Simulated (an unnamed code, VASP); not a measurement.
# TiS2 (bilayer of 1T-TiS2 monolayer) in two plane-wave programs, part 2 of 2

Wanted: the spread between two codes on one cell, functional and k mesh.

VASP 6.6.1 and the unnamed code.

So far. Step 4 (Side by side): The forces differ by 1.6 meV/Å r.m.s., which is 1.9 % of the r.m.s. force of 0.08 eV/Å (both taken over all components).

### Step 5. VASP: band structure, PBE with D3(BJ)

Level of this step: PBE with D3(BJ), no spin polarisation; plane waves and PAW (Ti, S) (VASP).

Levels along a path test the potential and the projectors away from the mesh points.

The input, INCAR:

```
SYSTEM = TiS2
PREC = Normal
ENCUT = 350
EDIFF = 1E-06
NELM = 120
ISMEAR = 0
SIGMA = 0.03
LREAL = .FALSE.
ALGO = Fast
GGA = PE
IVDW = 12
NBANDS = 22
LASPH = .TRUE.
LORBIT = 11
LWAVE = .FALSE.
LCHARG = .FALSE.
KPAR = 4
IDIPOL = 3
LDIPOL = .TRUE.
DIPOL = 0.5 0.5 0.5
LVHAR = .TRUE.
LVACPOTAV = .TRUE.
NEDOS = 1500
```

The input, POSCAR:

```
TiS2
1.0
    3.3581736348      0.0000000000      0.0000000000
   -1.6790868174      2.9082636780      0.0000000000
    0.0000000000      0.0000000000     25.8451710360
Ti S
2 4
Direct
    0.0000000000      0.0000000000      0.3922724015
    0.0000000000      0.0000000000      0.6077275985
    0.3333333300      0.6666666700      0.3365486767
    0.6666666700      0.3333333300      0.4475918889
    0.3333333300      0.6666666700      0.5524081111
    0.6666666700      0.3333333300      0.6634513233
```

The input, KPOINTS:

```
Automatic mesh
0
Gamma
12 12 1
0 0 0
```

The input, KPOINTS_OPT:

```
Line mode
14
Line-mode
Reciprocal
  0.00000000   0.00000000   0.00000000 GAMMA
  0.50000000   0.00000000   0.00000000 M

  0.50000000   0.00000000   0.00000000 M
  0.33333333   0.33333333   0.00000000 K

  0.33333333   0.33333333   0.00000000 K
  0.00000000   0.00000000   0.00000000 GAMMA
```

PAW data sets: Ti and S (PBE family, release 64).

On the command line:

```
mpirun -np 4 vasp_std
```

Numbers of over 12 decimals in the logs are rounded to 6 here.

Log:

```text
[... set-up lines as in an earlier step ...]
 entering main loop
       N       E                     dE             d eps       ncg     rms          rms(c)
DAV:   1     0.239728871920E+03    0.23973E+03   -0.90114E+03   836   0.833E+02
DAV:   2    -0.303037498740E+01   -0.24276E+03   -0.23289E+03  1172   0.217E+02
DAV:   3    -0.453559929532E+02   -0.42326E+02   -0.40947E+02  1094   0.988E+01
DAV:   4    -0.468530539852E+02   -0.14971E+01   -0.14655E+01  1048   0.217E+01
[...]
RMM:  27    -0.394645617641E+02   -0.19683E-05   -0.88418E-07   510   0.494E-03    0.123E-03
RMM:  28    -0.394645643731E+02   -0.26090E-05   -0.26916E-07   492   0.306E-03    0.192E-03
RMM:  29    -0.394645645007E+02   -0.12764E-06   -0.25689E-08   204   0.124E-03
 -----------------------------------------------------------------------------
|                                                                             |
|           W    W    AA    RRRRR   N    N  II  N    N   GGGG   !!!           |
|           W    W   A  A   R    R  NN   N  II  NN   N  G    G  !!!           |
[...]
-----------------------------------------------------------------------------

   1 F= -.41505651E+02 E0= -.41505353E+02  d E =-.595756E-03
 Start KPOINTS_OPT (optional k-point list driver)
k-point batch [1-19\42]
       N       E                     dE             ncg
DAV:   1     0.360962487628E+03   -0.10224E+05      836
DAV:   2    -0.331180093503E+04   -0.36728E+04     1026
DAV:   3    -0.395440922488E+04   -0.64261E+03     1148
DAV:   4    -0.399118712594E+04   -0.36778E+02     1056
[...]
DAV:   8    -0.399334800198E+04   -0.14095E-03      868
DAV:   9    -0.399334800727E+04   -0.52966E-05      640
DAV:  10    -0.399334800758E+04   -0.30837E-06      454
[...]
k-point batch [39-42\42]
       N       E                     dE             ncg
DAV:   1     0.121195408717E+05   -0.12423E+03      176
DAV:   2     0.114307687629E+05   -0.68877E+03      214
DAV:   3     0.113174769069E+05   -0.11329E+03      248
DAV:   4     0.113069460457E+05   -0.10531E+02      274
DAV:   5     0.113056432978E+05   -0.13027E+01      224
DAV:   6     0.113056091754E+05   -0.34122E-01      270
DAV:   7     0.113056085715E+05   -0.60385E-03      224
DAV:   8     0.113056085510E+05   -0.20533E-04      244
DAV:   9     0.113056085503E+05   -0.69547E-06      146
```

OUTCAR, selected parts (step 5):

```text
 Edisp (eV)   -2.04109

  Total      -0.27681    -0.27681    -0.07841     0.00000     0.00000     0.00000
  in kB      -1.75699    -1.75699    -0.49769     0.00000     0.00000     0.00000
  external pressure =       -1.34 kB  Pullay stress =        0.00 kB

 POSITION                                       TOTAL-FORCE (eV/Angst)
 -----------------------------------------------------------------------------------
      0.00000      0.00000     10.13835        -0.000000     -0.000000      0.005738
      0.00000      0.00000     15.70682        -0.000000      0.000000     -0.005738
     -0.00000      1.93884      8.69816        -0.000000      0.000000      0.003385
      1.67909      0.96942     11.56809         0.000000      0.000000     -0.008100
     -0.00000      1.93884     14.27708        -0.000000      0.000000      0.008100
      1.67909      0.96942     17.14701         0.000000     -0.000000     -0.003385
 -----------------------------------------------------------------------------------
    total drift:                                0.000000      0.000000      0.000000

  FREE ENERGIE OF THE ION-ELECTRON SYSTEM (eV)
  ---------------------------------------------------
  free  energy   TOTEN  =       -41.5056506586 eV

  energy  without entropy=      -41.5050549031  energy(sigma->0) =      -41.50535278

[... 2 parts as in an earlier step ...]

[... 1 further part left out ...]
[key lines of the parts left out:]
E-fermi :  -1.4618
```

### Step 6. The unnamed code: band structure, PBE with D3(BJ)

The same cell, functional, mesh and smearing now go to the unnamed code, which takes its cutoff from its data sets.

The input, input.yaml:

```yaml
crystal:
  lattice:
    - [3.3581736348, 0.0, 0.0]
    - [-1.6790868174, 2.908263678, 0.0]
    - [0.0, 0.0, 25.845171036]
  atoms:
    - { symbol: Ti, position: [0.0, 0.0, 0.3922724015] }
    - { symbol: Ti, position: [0.0, 0.0, 0.6077275985] }
    - { symbol: S, position: [0.33333333, 0.66666667, 0.3365486767] }
    - { symbol: S, position: [0.66666667, 0.33333333, 0.4475918889] }
    - { symbol: S, position: [0.33333333, 0.66666667, 0.5524081111] }
    - { symbol: S, position: [0.66666667, 0.33333333, 0.6634513233] }
hamiltonian:
  xc: pbe
  pseudopotentials: { kind: paw }
  dispersion: d3bj
kpoints:
  mp_grid: { grid: [12, 12, 1] }
  band_path:
    path:
      - [0.0, 0.0, 0.0]
      - [0.03846, 0.0, 0.0]
      - [0.07692, 0.0, 0.0]
      - [0.15385, 0.0, 0.0]
      - [0.19231, 0.0, 0.0]
      - [0.26923, 0.0, 0.0]
      - [0.30769, 0.0, 0.0]
      - [0.34615, 0.0, 0.0]
      - [0.42308, 0.0, 0.0]
      - [0.46154, 0.0, 0.0]
      - [0.5, 0.0, 0.0]
      - [0.48718, 0.02564, 0.0]
      - [0.47436, 0.05128, 0.0]
      - [0.44872, 0.10256, 0.0]
      - [0.4359, 0.12821, 0.0]
      - [0.41026, 0.17949, 0.0]
      - [0.39744, 0.20513, 0.0]
      - [0.37179, 0.25641, 0.0]
      - [0.35897, 0.28205, 0.0]
      - [0.34615, 0.30769, 0.0]
      - [0.33333, 0.33333, 0.0]
      - [0.30769, 0.30769, 0.0]
      - [0.25641, 0.25641, 0.0]
      - [0.23077, 0.23077, 0.0]
      - [0.20513, 0.20513, 0.0]
      - [0.15385, 0.15385, 0.0]
      - [0.12821, 0.12821, 0.0]
      - [0.07692, 0.07692, 0.0]
      - [0.05128, 0.05128, 0.0]
      - [0.0, 0.0, 0.0]
    npoints: 1
scf:
  occupations: { method: gaussian, width: 0.03 }
  n_extra_bands: 9
efield:
  axis: 3
  dipole_correction: true
  ramp_width: 0.04
output:
  forces: true
  eigenvalues: true
```

On the command line:

```
dft run input.yaml --threads 4 --pin off --max-ram 9216MiB --backend cpu --events-out ev --progress --plain --runs-dir out
```

Log:

```text
[...]
Crystal: 6 atoms, lattice volume = 252.416 Å³
Basis set: ecut = 420 eV, 4995 PW (Γ), exchange–correlation on 48×48×360 points (8 copies of the dense FFT grid, shifted against one another)
Bands: 33, of which v1, the nominal top of the filled ones, is band 24 counted from 1 (23 counted from 0)
Symmetry: 6 space group operations
[...]
k-point 0: bands = [... 20 lower, 0.4253, 0.4253, 0.5425, 0.5425, 0.9115, 0.9115, 0.9231, 0.9231, ... 5 higher]
  k-point 1: bands = [... 20 lower, -0.2159, -0.1846, 0.0125, 0.1265, 1.0736, 1.0823, 1.3003, 1.3295, ... 5 higher]
  k-point 2: bands = [... 20 lower, -0.9387, -0.4902, -0.3617, -0.2126, 0.9626, 1.0261, 1.7244, 1.7659, ... 5 higher]
  k-point 18: bands = [... 20 lower, -2.2104, -2.1562, -1.9571, -1.9571, 1.6861, 1.6953, 1.9836, 1.9836, ... 5 higher]
[key lines of the parts left out:]
SCF converged after 7 iterations
Free energy (F): -8617.340017 eV
Fermi energy:    0.380099 eV
Dipole field:    D = 0.000004 V/Å  (p = 0.000005 e·Å, saw-weighted, corrected)
Work function:   Φ+ = 5.7944 eV   Φ− = 5.7945 eV
```

The job ended after 8.3 s (4 threads of Intel Xeon Platinum 8259CL at 2.50GHz (Skylake/Cascade Lake), shared host; peak memory 0.66 GiB; 31 s of CPU time).

### Step 7. Differences

The two programs side by side:

| quantity | unnamed code | VASP | difference |
| --- | --- | --- | --- |
| work function, lower of the two faces (eV) | 5.79 | 5.81 | -0.02 |
| work function, higher of the two faces (eV) | 5.79 | 5.81 | -0.02 |

At this near-relaxed geometry the largest component of a force difference is 14 meV/Å. Levels from 3 eV below to 2 eV above the Fermi level differ by 35 meV r.m.s. and 68 meV at most; each VASP level is matched to the nearest of the unnamed code, which flatters the figure a little.

### Step 8. What came out

```json
{
 "r.m.s. force difference (single point, PBE with D3(BJ))": "1.6 meV/Å",
 "r.m.s. difference of levels near the Fermi level (band structure, PBE with D3(BJ))": "35 meV"
}
```

The r.m.s. difference of levels near the Fermi level is 35 meV (band structure, PBE with D3(BJ)), within the 80 meV picked in this series as the mark of a large difference. Differences of this kind measure data sets and numerical settings, not the functional's error against experiment.

[Lines on the potential files, build, host, timing and source positions are cut from VASP's logs without a mark.]

[Logs are printed without paths, hosts, clocks, repeated set-up lines and the standing remarks that a program may print on its own settings, such as how far it seeks lower states.]

[Hosts, paths, dates, database ids (printed as entryN), source tags and the programs' standing remarks are cut or masked in the printed files.]
